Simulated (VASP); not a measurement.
## FeRh (space group Pm-3m): computed properties

Computed with SCAN meta-GGA, VASP's PBE PAW potentials (set 64) (plane waves; VASP).

```json
{
 "space_group": "Pm-3m (221)",
 "cell": "a = b = c = 2.9768 Å, α = β = γ = 90.00°",
 "volume_per_atom": "13.19 Å³/atom",
 "band gap (over mesh and band path)": "none (metal, semimetal or under 0.01 eV)",
 "cell_moment": "4.38 μB",
 "density": "9.99 g/cm³"
}
```

```cif
data_FeRh
_chemical_formula_sum 'Rh1 Fe1'
_space_group_name_H-M_alt 'P 1'
_space_group_IT_number 1
_cell_length_a 2.97680
_cell_length_b 2.97680
_cell_length_c 2.97680
_cell_angle_alpha 90.000
_cell_angle_beta 90.000
_cell_angle_gamma 90.000
loop_
_space_group_symop_operation_xyz
  'x, y, z'
loop_
_atom_site_label
_atom_site_type_symbol
_atom_site_fract_x
_atom_site_fract_y
_atom_site_fract_z
_atom_site_occupancy
Rh1 Rh 0.50000 0.50000 0.50000 1
Fe1 Fe 0.00000 0.00000 0.00000 1
```
Starting moments (μB, in the order of the record's atoms Rh Fe): 1.1 3.4. All values are for this ferromagnetic order. At low temperature FeRh is antiferromagnetic, with Fe moments that alternate between neighbouring cells, which this two-atom cell can't hold.

The structure comes from a measured FeRh entry (Pm-3m) of the Crystallography Open Database, whose conditions weren't checked. It was relaxed first. Symmetry was kept, so distortions that lower it aren't found.
